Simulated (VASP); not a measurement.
OSZICAR of a VASP run on C$_{3}$Sb$_{2}$:

### OSZICAR
```
...
DAV:   5    -0.714502812409E+02   -0.11691E-06   -0.63836E-06   532   0.139E-02
  54 F= -.73686966E+02 E0= -.73686861E+02  d E =-.505018E-03
       N       E                     dE             d eps       ncg     rms          rms(c)
DAV:   1    -0.714501889417E+02    0.92182E-04   -0.14773E-03   912   0.204E-01    0.913E-03
DAV:   2    -0.714501945721E+02   -0.56304E-05   -0.65648E-05  1060   0.365E-02    0.537E-03
DAV:   3    -0.714501953504E+02   -0.77821E-06   -0.18215E-05   684   0.180E-02    0.444E-03
DAV:   4    -0.714501936663E+02    0.16841E-05   -0.69011E-06   544   0.120E-02
  55 F= -.73687031E+02 E0= -.73686927E+02  d E =-.570282E-03
       N       E                     dE             d eps       ncg     rms          rms(c)
DAV:   1    -0.714506449908E+02   -0.44964E-03   -0.60194E-03   896   0.445E-01    0.167E-02
DAV:   2    -0.714506589994E+02   -0.14009E-04   -0.19816E-04  1088   0.721E-02    0.111E-02
DAV:   3    -0.714506609121E+02   -0.19127E-05   -0.57549E-05   828   0.332E-02    0.883E-03
DAV:   4    -0.714506554177E+02    0.54944E-05   -0.23586E-05   720   0.237E-02
  56 F= -.73687105E+02 E0= -.73686992E+02  d E =-.737144E-04
       N       E                     dE             d eps       ncg     rms          rms(c)
DAV:   1    -0.714506619622E+02   -0.10501E-05   -0.34978E-06   476   0.119E-02    0.154E-03
DAV:   2    -0.714506619776E+02   -0.15433E-07   -0.65302E-07   448   0.487E-03    0.104E-03
DAV:   3    -0.714506619673E+02    0.10332E-07   -0.19370E-07   448   0.264E-03    0.427E-04
DAV:   4    -0.714506619843E+02   -0.17036E-07   -0.17388E-07   448   0.220E-03
  57 F= -.73687105E+02 E0= -.73686988E+02  d E =-.737153E-04
       N       E                     dE             d eps       ncg     rms          rms(c)
DAV:   1    -0.714511784063E+02   -0.51644E-03   -0.41456E-03   896   0.359E-01    0.136E-02
DAV:   2    -0.714511890188E+02   -0.10613E-04   -0.14522E-04  1092   0.570E-02    0.801E-03
DAV:   3    -0.714511907675E+02   -0.17487E-05   -0.33744E-05   784   0.248E-02    0.688E-03
DAV:   4    -0.714511870848E+02    0.36827E-05   -0.15777E-05   660   0.182E-02
  58 F= -.73687259E+02 E0= -.73687143E+02  d E =-.153661E-03
       N       E                     dE             d eps       ncg     rms          rms(c)
DAV:   1    -0.714525835054E+02   -0.13927E-02   -0.37120E-02   896   0.108E+00    0.410E-02
DAV:   2    -0.714526835546E+02   -0.10005E-03   -0.13083E-03  1092   0.171E-01    0.241E-02
DAV:   3    -0.714527018984E+02   -0.18344E-04   -0.31466E-04  1256   0.745E-02    0.213E-02
DAV:   4    -0.714526699926E+02    0.31906E-04   -0.14424E-04   960   0.516E-02    0.958E-03
DAV:   5    -0.714526687769E+02    0.12158E-05   -0.14334E-05   576   0.216E-02
  59 F= -.73687627E+02 E0= -.73687504E+02  d E =-.521867E-03
       N       E                     dE             d eps       ncg     rms          rms(c)
DAV:   1    -0.714545342338E+02   -0.18642E-02   -0.14902E-01   896   0.215E+00    0.803E-02
DAV:   2    -0.714549373185E+02   -0.40308E-03   -0.52203E-03  1084   0.340E-01    0.471E-02
DAV:   3    -0.714550086731E+02   -0.71355E-04   -0.11819E-03  1304   0.145E-01    0.421E-02
DAV:   4    -0.714548905379E+02    0.11814E-03   -0.55785E-04  1212   0.101E-01    0.188E-02
DAV:   5    -0.714548873405E+02    0.31973E-05   -0.56147E-05   972   0.402E-02
  60 F= -.73687622E+02 E0= -.73687494E+02  d E =-.517139E-03
       N       E                     dE             d eps       ncg     rms          rms(c)
DAV:   1    -0.714532606263E+02    0.16299E-02   -0.73226E-02   896   0.151E+00    0.574E-02
DAV:   2    -0.714534500878E+02   -0.18946E-03   -0.24975E-03  1076   0.237E-01    0.316E-02
DAV:   3    -0.714534896860E+02   -0.39598E-04   -0.52193E-04  1316   0.972E-02    0.282E-02
DAV:   4    -0.714534333323E+02    0.56354E-04   -0.28260E-04  1060   0.706E-02    0.126E-02
DAV:   5    -0.714534331109E+02    0.22132E-06   -0.28114E-05   772   0.290E-02
  61 F= -.73687728E+02 E0= -.73687605E+02  d E =-.622904E-03
       N       E                     dE             d eps       ncg     rms          rms(c)
DAV:   1    -0.714536734185E+02   -0.24009E-03   -0.77194E-04   896   0.155E-01    0.579E-03
DAV:   2    -0.714536744672E+02   -0.10487E-05   -0.21697E-05   748   0.233E-02    0.332E-03
DAV:   3    -0.714536742287E+02    0.23847E-06   -0.15629E-06   452   0.784E-03    0.124E-03
DAV:   4    -0.714536742666E+02   -0.37956E-07   -0.43124E-07   448   0.399E-03
  62 F= -.73687804E+02 E0= -.73687677E+02  d E =-.758773E-04
       N       E                     dE             d eps       ncg     rms          rms(c)
DAV:   1    -0.714543850776E+02   -0.71085E-03   -0.70106E-03   896   0.467E-01    0.167E-02
DAV:   2    -0.714544003799E+02   -0.15302E-04   -0.21634E-04  1084   0.706E-02    0.962E-03
DAV:   3    -0.714544006893E+02   -0.30944E-06   -0.18596E-05   688   0.219E-02    0.637E-03
DAV:   4    -0.714543999209E+02    0.76843E-06   -0.21882E-05   692   0.210E-02
  63 F= -.73688034E+02 E0= -.73687909E+02  d E =-.305840E-03
       N       E                     dE             d eps       ncg     rms          rms(c)
DAV:   1    -0.714557619109E+02   -0.13612E-02   -0.27937E-02   896   0.933E-01    0.341E-02
DAV:   2    -0.714558259703E+02   -0.64059E-04   -0.87263E-04  1076   0.142E-01    0.196E-02
DAV:   3    -0.714558332112E+02   -0.72408E-05   -0.12000E-04  1088   0.505E-02    0.150E-02
DAV:   4    -0.714558224710E+02    0.10740E-04   -0.96091E-05   900   0.415E-02    0.879E-03
DAV:   5    -0.714558193209E+02    0.31501E-05   -0.13696E-05   592   0.206E-02
  64 F= -.73688462E+02 E0= -.73688321E+02  d E =-.734347E-03
       N       E                     dE             d eps       ncg     rms          rms(c)
DAV:   1    -0.714578262605E+02   -0.20038E-02   -0.11241E-01   896   0.187E+00    0.660E-02
DAV:   2    -0.714580854058E+02   -0.25915E-03   -0.34909E-03  1068   0.283E-01    0.389E-02
DAV:   3    -0.714581126794E+02   -0.27274E-04   -0.46461E-04  1280   0.992E-02    0.296E-02
DAV:   4    -0.714580735789E+02    0.39101E-04   -0.36735E-04  1176   0.804E-02    0.171E-02
DAV:   5    -0.714580618372E+02    0.11742E-04   -0.52044E-05   908   0.379E-02    0.453E-03
DAV:   6    -0.714580621301E+02   -0.29287E-06   -0.76686E-06   520   0.150E-02
  65 F= -.73688726E+02 E0= -.73688567E+02  d E =-.997974E-03
       N       E                     dE             d eps       ncg     rms          rms(c)
DAV:   1    -0.714588376434E+02   -0.77581E-03   -0.77485E-03   896   0.490E-01    0.165E-02
DAV:   2    -0.714588529218E+02   -0.15278E-04   -0.21670E-04  1072   0.731E-02    0.106E-02
DAV:   3    -0.714588545649E+02   -0.16431E-05   -0.30181E-05   752   0.261E-02    0.768E-03
DAV:   4    -0.714588520436E+02    0.25213E-05   -0.26462E-05   744   0.234E-02
  66 F= -.73689012E+02 E0= -.73688854E+02  d E =-.285813E-03
       N       E                     dE             d eps       ncg     rms          rms(c)
DAV:   1    -0.714609754937E+02   -0.21209E-02   -0.68620E-02   896   0.146E+00    0.505E-02
DAV:   2    -0.714611128904E+02   -0.13740E-03   -0.18942E-03  1084   0.216E-01    0.311E-02
DAV:   3    -0.714611366541E+02   -0.23764E-04   -0.35984E-04  1304   0.844E-02    0.251E-02
DAV:   4    -0.714611007831E+02    0.35871E-04   -0.23459E-04  1184   0.654E-02    0.122E-02
DAV:   5    -0.714610971822E+02    0.36009E-05   -0.24880E-05   692   0.272E-02
  67 F= -.73689745E+02 E0= -.73689572E+02  d E =-.101873E-02
       N       E                     dE             d eps       ncg     rms          rms(c)
DAV:   1    -0.714649310110E+02   -0.38302E-02   -0.27537E-01   896   0.292E+00    0.100E-01
DAV:   2    -0.714654874519E+02   -0.55644E-03   -0.76132E-03  1084   0.434E-01    0.622E-02
DAV:   3    -0.714655844624E+02   -0.97011E-04   -0.14960E-03  1304   0.171E-01    0.509E-02
DAV:   4    -0.714654349616E+02    0.14950E-03   -0.91877E-04  1200   0.131E-01    0.236E-02
DAV:   5    -0.714654234329E+02    0.11529E-04   -0.99727E-05   968   0.531E-02    0.719E-03
DAV:   6    -0.714654241132E+02   -0.68033E-06   -0.15687E-05   800   0.200E-02
  68 F= -.73691048E+02 E0= -.73690858E+02  d E =-.232215E-02
       N       E                     dE             d eps       ncg     rms          rms(c)
DAV:   1    -0.714692969352E+02   -0.38735E-02   -0.11015E+00   896   0.585E+00    0.199E-01
DAV:   2    -0.714714891217E+02   -0.21922E-02   -0.30414E-02  1076   0.866E-01    0.124E-01
DAV:   3    -0.714718558121E+02   -0.36669E-03   -0.56810E-03  1304   0.338E-01    0.992E-02
DAV:   4    -0.714712996730E+02    0.55614E-03   -0.35819E-03  1208   0.259E-01    0.463E-02
DAV:   5    -0.714712489450E+02    0.50728E-04   -0.40271E-04   988   0.106E-01    0.143E-02
DAV:   6    -0.714712525571E+02   -0.36121E-05   -0.66642E-05  1160   0.384E-02
  69 F= -.73690837E+02 E0= -.73690617E+02  d E =-.211109E-02
       N       E                     dE             d eps       ncg     rms          rms(c)
DAV:   1    -0.714680679281E+02    0.31810E-02   -0.26932E-01   896   0.289E+00    0.103E-01
DAV:   2    -0.714685977231E+02   -0.52980E-03   -0.73034E-03  1088   0.426E-01    0.602E-02
DAV:   3    -0.714687110763E+02   -0.11335E-03   -0.15788E-03  1300   0.175E-01    0.509E-02
DAV:   4    -0.714685430005E+02    0.16808E-03   -0.94396E-04  1216   0.132E-01    0.218E-02
DAV:   5    -0.714685378805E+02    0.51200E-05   -0.94934E-05   960   0.516E-02
  70 F= -.73691119E+02 E0= -.73690914E+02  d E =-.239270E-02
```

Question: Which electronic solver shows in the log?

Answer: It is blocked Davidson (ALGO = Normal, or the opening steps of other solvers). The INCAR had ALGO = Normal.

Question: Can the final energy be trusted as converged?

Answer: Convergence was not reached. It stopped with EDIFF = 1E-5, NELM = 100, NSW = 70 and EDIFFG = -0.03 after 70 ionic steps (PBE GGA with D3 dispersion (Becke-Johnson damping), plane waves, VASP's PBE PAW potentials (set 64)). The run did not end as a converged relaxation.

The cell is a stack of two materials on one in-plane lattice.
